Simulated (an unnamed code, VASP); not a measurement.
**Pb8N (Pb(100)-c(2x2)-N, bridge site): VASP beside the unnamed code**

Aim: how closely do two programs agree when they are given the same cell, functional and k mesh? The structure shown is the end of the VASP relaxation below.

Program: the unnamed code. Level of theory: plane waves, with VASP 6.6.1 beside it; single point at PBE and band structure at PBE. Results are calculated unless marked as measured.

## 1. Starting point

The cell holds 9 atoms: 8 Pb and 1 N. Its edges and angles: a = 4.950 Å, b = 4.950 Å, c = 25.779 Å, α = 90.0°, β = 90.0°, γ = 90.0°. Vacuum lies along c.

## 2. VASP: relaxation, PBE

This run makes the geometry at which the two programs are then compared.

Lines of VASP's logs that name or quote its potential files are left out.

File INCAR:

```
SYSTEM = Pb8N
PREC = Normal
ENCUT = 400
EDIFF = 1E-05
NELM = 120
ISMEAR = -1
SIGMA = 0.1
LREAL = .FALSE.
ALGO = Fast
GGA = PE
NBANDS = 36
ISPIN = 2
MAGMOM = 0.6 0.6 0.6 0.6 0.6 0.6 0.6 0.6 0.6
LORBIT = 11
LWAVE = .FALSE.
LCHARG = .FALSE.
KPAR = 4
IBRION = 2
NSW = 40
ISIF = 2
EDIFFG = -0.03
POTIM = 0.4
MAXMIX = 40
IDIPOL = 3
LDIPOL = .TRUE.
DIPOL = 0.5 0.5 0.496
```

File POSCAR:

```
Pb8N
1.0
    4.9500000000      0.0000000000      0.0000000000
    0.0000000000      4.9500000000      0.0000000000
    0.0000000000      0.0000000000     25.7794162949
Pb N
8 1
Direct
    0.0000000000      0.5000000000      0.3297204212
    0.5000000000      0.0000000000      0.3297204212
    0.0000000000      0.0000000000      0.4257272498
    0.5000000000      0.5000000000      0.4257272498
    0.0000000000      0.5000000000      0.5217340783
    0.5000000000      0.0000000000      0.5217340783
    0.0000000000      0.0000000000      0.6177409068
    0.5000000000      0.5000000000      0.6177409068
    0.2500000000      0.7500000000      0.6702795788
```

File KPOINTS:

```
Automatic mesh
0
Gamma
6 6 1
0 0 0
```

The projector-augmented-wave data sets are Pb and N (PBE family, release 64).

Run with:

```console
> mpirun -np 4 vasp_std
```

Numbers of over 12 decimals in the logs are rounded to 6 here.

What it wrote:

```text
[banner, memory and clock lines left out]
running    4 mpi-ranks, on    1 nodes
 distrk:  each k-point on    1 cores,    4 groups
 distr:  one band on    1 cores,    1 groups

 POSCAR found type information on POSCAR PbN
 POSCAR found :  2 types and       9 ions
 LDA part: xc-table for (Slater+PW92), standard interpolation
 POSCAR, INCAR and KPOINTS ok, starting setup
 FFT: planning ... GRIDC
 FFT: planning ... GRID_SOFT
 FFT: planning ... GRID
 WAVECAR not read
 entering main loop
       N       E                     dE             d eps       ncg     rms          rms(c)
DAV:   1     0.197829211613E+03    0.19783E+03   -0.88467E+03  1872   0.574E+02
DAV:   2    -0.247668251864E+00   -0.19808E+03   -0.18711E+03  2748   0.115E+02
DAV:   3    -0.351254222679E+02   -0.34878E+02   -0.33685E+02  2476   0.521E+01
DAV:   4    -0.367935937522E+02   -0.16682E+01   -0.16599E+01  2564   0.125E+01
DAV:   5    -0.368247672921E+02   -0.31174E-01   -0.31152E-01  2620   0.168E+00    0.202E+01
RMM:   6    -0.537534935103E+02   -0.16929E+02   -0.46138E+00  1882   0.524E+00    0.248E+01
RMM:   7    -0.395623069459E+02    0.14191E+02   -0.57801E+00  1872   0.672E+00    0.130E+01
RMM:   8    -0.318836520116E+02    0.76787E+01   -0.11194E+00  1872   0.303E+00    0.637E+00
RMM:   9    -0.312982138358E+02    0.58544E+00   -0.39693E-01  1890   0.174E+00    0.482E+00
RMM:  10    -0.314076690314E+02   -0.10946E+00   -0.11091E-01  1902   0.115E+00    0.230E+00
RMM:  11    -0.316061478090E+02   -0.19848E+00   -0.73415E-02  1879   0.943E-01    0.159E+00
RMM:  12    -0.317770402650E+02   -0.17089E+00   -0.41312E-02  1922   0.623E-01    0.135E+00
RMM:  13    -0.322265540121E+02   -0.44951E+00   -0.17937E-01  2024   0.106E+00    0.952E-01
RMM:  14    -0.324220910698E+02   -0.19554E+00   -0.52551E-02  1924   0.620E-01    0.866E-01
[...]
RMM:  30    -0.329952768462E+02   -0.18691E-03   -0.12755E-05  1383   0.977E-03    0.445E-03
RMM:  31    -0.329953385579E+02   -0.61712E-04   -0.69143E-06  1297   0.774E-03    0.333E-03
RMM:  32    -0.329953591701E+02   -0.20612E-04   -0.55472E-06  1251   0.673E-03    0.208E-03
RMM:  33    -0.329953792180E+02   -0.20048E-04   -0.32352E-06  1188   0.531E-03    0.110E-03
RMM:  34    -0.329953981423E+02   -0.18924E-04   -0.17993E-06  1096   0.415E-03    0.100E-03
RMM:  35    -0.329954105889E+02   -0.12447E-04   -0.11772E-06  1024   0.343E-03    0.474E-04
RMM:  36    -0.329954207359E+02   -0.10147E-04   -0.75987E-07   937   0.287E-03    0.394E-04
RMM:  37    -0.329954279562E+02   -0.72203E-05   -0.43283E-07   821   0.241E-03
   1 F= -.32995428E+02 E0= -.32910088E+02  d E =-.329954E+02  mag=     0.0004
[... from here on, the cycles between the ionic steps are left out ...]
  10 F= -.33155985E+02 E0= -.33071991E+02  d E =-.469270E-02  mag=    -0.0001
  11 F= -.33166303E+02 E0= -.33082702E+02  d E =-.150115E-01  mag=    -0.0013
  12 F= -.33171061E+02 E0= -.33087804E+02  d E =-.197695E-01  mag=     0.0002
  13 F= -.33171929E+02 E0= -.33088637E+02  d E =-.206368E-01  mag=    -0.0004
  14 F= -.33174757E+02 E0= -.33092024E+02  d E =-.282816E-02  mag=    -0.0017
  15 F= -.33180771E+02 E0= -.33099743E+02  d E =-.884232E-02  mag=     0.0004
  16 F= -.33180835E+02 E0= -.33103042E+02  d E =-.890657E-02  mag=     0.0047
 curvature:  -0.64 expect dE=-0.353E-03 dE for cont linesearch -0.168E-03
 ZBRENT: bracketing found
 ZBRENT: interpolating
 opt :  10.8261  next Energy=   -33.182801 (dE=-0.109E-01)
 bond charge predicted
       N       E                     dE             d eps       ncg     rms          rms(c)
DAV:   1    -0.331777111233E+02    0.31316E-02   -0.26946E+00  1892   0.650E+00    0.405E-01
RMM:   2    -0.331811141995E+02   -0.34031E-02   -0.53127E-02  1872   0.797E-01    0.222E-01
RMM:   3    -0.331824798590E+02   -0.13657E-02   -0.55793E-03  1888   0.284E-01    0.117E-01
RMM:   4    -0.331827375956E+02   -0.25774E-03   -0.11342E-03  1934   0.124E-01    0.658E-02
RMM:   5    -0.331827995822E+02   -0.61987E-04   -0.25420E-04  1988   0.577E-02    0.499E-02
RMM:   6    -0.331828025088E+02   -0.29266E-05   -0.39312E-05  1580   0.242E-02
  17 F= -.33182803E+02 E0= -.33103460E+02  d E =-.108737E-01  mag=     0.0013
 curvature:  -7.55 expect dE=-0.940E-03 dE for cont linesearch -0.348E-05
 trial: gam= 0.03934 g(F)=  0.124E-03 g(S)=  0.000E+00 ort = 0.361E-04 (trialstep = 0.340E+01)
 search vector abs. value=  0.132E-03
 reached required accuracy - stopping structural energy minimisation
```

Hardware: 4 MPI ranks of AMD EPYC 7R43 (Zen 3), shared host.

OUTCAR, selected parts (step 2):

```text
ion  position               nearest neighbor table
   1  0.000  0.500  0.330-   2 3.50   2 3.50   2 3.50   2 3.50   3 3.50   4 3.50   4 3.50   3 3.50

  LATTYP: Found a simple tetragonal cell.
 ALAT       =     4.9500000000
 C/A-ratio  =     5.2079628879

 Subroutine GETGRP returns: Found  4 space group operations
 (whereof  2 operations were pure point group operations)

The static configuration has the point symmetry C_1h.
 The point group associated with its full space group is C_2v.

 Found     13 irreducible k-points:

   k-points           NKPTS =     13   k-points in BZ     NKDIM =     13   number of bands    NBANDS=     36

   dimension x,y,z NGX =    24 NGY =   24 NGZ =  126
   dimension x,y,z NGXF=    48 NGYF=   48 NGZF=  252

   ENCUT  =  400.0 eV  29.40 Ry    5.42 a.u.   8.07  8.07 42.04*2*pi/ulx,y,z

   NELECT =      37.0000    total number of electrons

 k-points in reciprocal lattice and weights: Automatic mesh
   0.00000000  0.00000000  0.00000000       0.028
   0.16666667  0.00000000  0.00000000       0.111
   0.33333333  0.00000000  0.00000000       0.111
   0.50000000  0.00000000  0.00000000       0.056
   0.16666667  0.16666667  0.00000000       0.056
  -0.16666667  0.16666667  0.00000000       0.056
   0.33333333  0.16666667  0.00000000       0.111
  -0.16666667  0.33333333  0.00000000       0.111
   0.50000000  0.16666667  0.00000000       0.111
   0.33333333  0.33333333  0.00000000       0.056
  -0.33333333  0.33333333  0.00000000       0.056
   0.50000000  0.33333333  0.00000000       0.111
   0.50000000  0.50000000  0.00000000       0.028

 dipolmoment           0.000000      0.000000      0.241778 electrons x Angstroem

 average (electrostatic) potential at core
       1 -48.6733       2 -48.6733       3 -48.5402       4 -48.5402       5 -48.5987
       6 -48.5987       7 -48.2872       8 -48.2872       9 -68.9709

 E-fermi :  -0.9023

 spin component 1
 k-point     1 :       0.0000    0.0000    0.0000
  band No.  band energies     occupation
    ...
     15      -2.0341      0.99999
     16      -1.9112      0.99996
     17      -1.7833      0.99985
     18      -1.2264      0.96234
     19      -1.0978      0.87594
     20      -0.1625      0.00061
     21       0.0805      0.00005
     22       0.1164      0.00004
     23       0.1703      0.00002
     24       1.0960      0.00000
    ...

 k-point     2 :       0.1667    0.0000    0.0000
  band No.  band energies     occupation
    ...
     15      -2.1544      1.00000
     16      -1.8576      0.99993
     17      -1.7063      0.99968
     18      -1.1916      0.94750
     19      -1.0818      0.85752
     20      -0.6352      0.06470
     21       0.1672      0.00002
     22       0.6219      0.00000
     23       0.7537      0.00000
     24       0.8693      0.00000
    ...

 k-point     3 :       0.3333    0.0000    0.0000
  band No.  band energies     occupation
    ...
     14      -2.1419      1.00000
     15      -1.9687      0.99998
     16      -1.8244      0.99990
     17      -1.3930      0.99266
     18      -1.2417      0.96752
     19      -0.8670      0.41264
     20      -0.4447      0.01019
     21      -0.3231      0.00304
     22      -0.2086      0.00097
     23       0.1847      0.00002
    ...

 k-point     4 :       0.5000    0.0000    0.0000
  band No.  band energies     occupation
    ...
     14      -1.9302      0.99997
     15      -1.8455      0.99992
     16      -1.7118      0.99969
     17      -1.6554      0.99946
     18      -1.5110      0.99773
     19      -0.8218      0.30899
     20      -0.7970      0.25851
     21      -0.4824      0.01479
     22       0.0051      0.00011
     23       0.0250      0.00009
    ...

 k-point     5 :       0.1667    0.1667    0.0000
  band No.  band energies     occupation
    ...
     13      -2.8089      1.00000
     14      -2.7435      1.00000
     15      -1.9025      0.99995
     16      -1.8602      0.99993
     17      -1.5235      0.99800
     18      -0.6971      0.11386
     19      -0.5726      0.03567
     20      -0.3565      0.00424
     21      -0.1460      0.00052
     22       0.1050      0.00004
    ...

 k-point     6 :      -0.1667    0.1667    0.0000
  band No.  band energies     occupation
    ...
     14      -2.7700      1.00000
     15      -2.2232      1.00000
     16      -1.9618      0.99997
     17      -1.4584      0.99617
     18      -1.2650      0.97408
     19      -0.5905      0.04236
     20      -0.3166      0.00285
     21      -0.1528      0.00056
     22      -0.0898      0.00030
     23       0.4002      0.00000
    ...

  Total       -1.1656282     -1.1656282     -0.3976904     -0.3078371     -0.0000000     -0.0000000
  in kB       -2.9565632     -2.9565632     -1.0087237     -0.7808148     -0.0000000     -0.0000000
  external PRESSURE =      -2.3072834 kB  Pullay stress =       0.0000000 kB

  energy-cutoff  :      400.00
  volume of cell :      631.66
      direct lattice vectors                 reciprocal lattice vectors
     4.950000000  0.000000000  0.000000000     0.202020202  0.000000000  0.000000000
     0.000000000  4.950000000  0.000000000     0.000000000  0.202020202  0.000000000
     0.000000000  0.000000000 25.779416295     0.000000000  0.000000000  0.038790638

 POSITION                                       TOTAL-FORCE (eV/Angst)
 -----------------------------------------------------------------------------------
      0.03222      2.50722      8.34834        -0.009560     -0.009560      0.017607
      2.44278      4.91778      8.34834         0.009560      0.009560      0.017607
      0.00576      4.94424     10.83776         0.005253     -0.005253     -0.015321
      2.46924      2.48076     10.83776        -0.005253      0.005253     -0.015321
      0.03542      2.51042     13.40854        -0.010697     -0.010697     -0.017580
      2.43958      4.91458     13.40854         0.010697      0.010697     -0.017580
      4.94091      0.00909     16.18908         0.003779     -0.003779      0.004207
      2.48409      2.46591     16.18908        -0.003779      0.003779      0.004207
      1.23750      3.71250     17.41199         0.000000     -0.000000      0.022173
 -----------------------------------------------------------------------------------
    total drift:                                0.000000      0.000000      0.003112

  FREE ENERGIE OF THE ION-ELECTRON SYSTEM (eV)
  ---------------------------------------------------
  free  energy   TOTEN  =       -33.1828025088 eV

  energy  without entropy=      -33.0241179155  energy(sigma->0) =      -33.10346021

 reached required accuracy - stopping structural energy minimisation

 vacuum level on the upper side and lower side of the slab         4.360         2.569

 total charge
# of ion       s       p       d       tot
------------------------------------------
    1        1.725   1.250   0.046   3.021
    2        1.725   1.250   0.046   3.021
    3        1.749   1.299   0.069   3.118
    4        1.749   1.299   0.069   3.118
    5        1.728   1.274   0.058   3.059
    6        1.728   1.274   0.058   3.059
    7        1.717   1.368   0.138   3.223
    8        1.717   1.368   0.138   3.223
    9        1.332   2.139   0.000   3.471
--------------------------------------------------
tot         15.172  12.521   0.621  28.314

 magnetization (x)
# of ion       s       p       d       tot
------------------------------------------
    1        0.000   0.000   0.000   0.000
    2        0.000   0.000   0.000   0.000
    3        0.000  -0.000   0.000   0.000
    4        0.000  -0.000   0.000   0.000
    5       -0.000   0.000   0.000   0.000
    6       -0.000   0.000   0.000   0.000
    7        0.000  -0.000  -0.000  -0.000
    8        0.000  -0.000  -0.000  -0.000
    9       -0.000  -0.000   0.000  -0.000
--------------------------------------------------
tot          0.000   0.000   0.000   0.000

[... 6 further parts left out ...]
```

CONTCAR:

```
Pb8N
   1.00000000000000
     4.9500000000000002    0.0000000000000000    0.0000000000000000
     0.0000000000000000    4.9500000000000002    0.0000000000000000
     0.0000000000000000    0.0000000000000000   25.7794162948999990
  Pb              N
     8     1
Direct
     0.0065081617779777    0.5065081617779776    0.3238373530274138
     0.4934918382220222    0.9934918382220224    0.3238373530274138
     0.0011645819043548    0.9988354180956449    0.4204034368222671
     0.4988354180956452    0.5011645819043550    0.4204034368222671
     0.0071565349333312    0.5071565349333310    0.5201258771853229
     0.4928434650666688    0.9928434650666690    0.5201258771853229
     0.9981642175326505    0.0018357824673494    0.6279846000771068
     0.5018357824673495    0.4981642175326506    0.6279846000771068
     0.2500000000000000    0.7500000000000000    0.6754223567757780
```

The data set Pb keeps the semicore shell frozen, which is cheaper and a little less accurate.

[end of part 1 of 3]

[Lines on the potential files, build, host, timing and source positions are cut from VASP's logs without a mark.]

[Logs are printed without paths, hosts, clocks, repeated set-up lines and the standing remarks that a program may print on its own settings, such as how far it seeks lower states.]

[Hosts, paths, dates, database ids (printed as entryN), source tags and the programs' standing remarks are cut or masked in the printed files.]
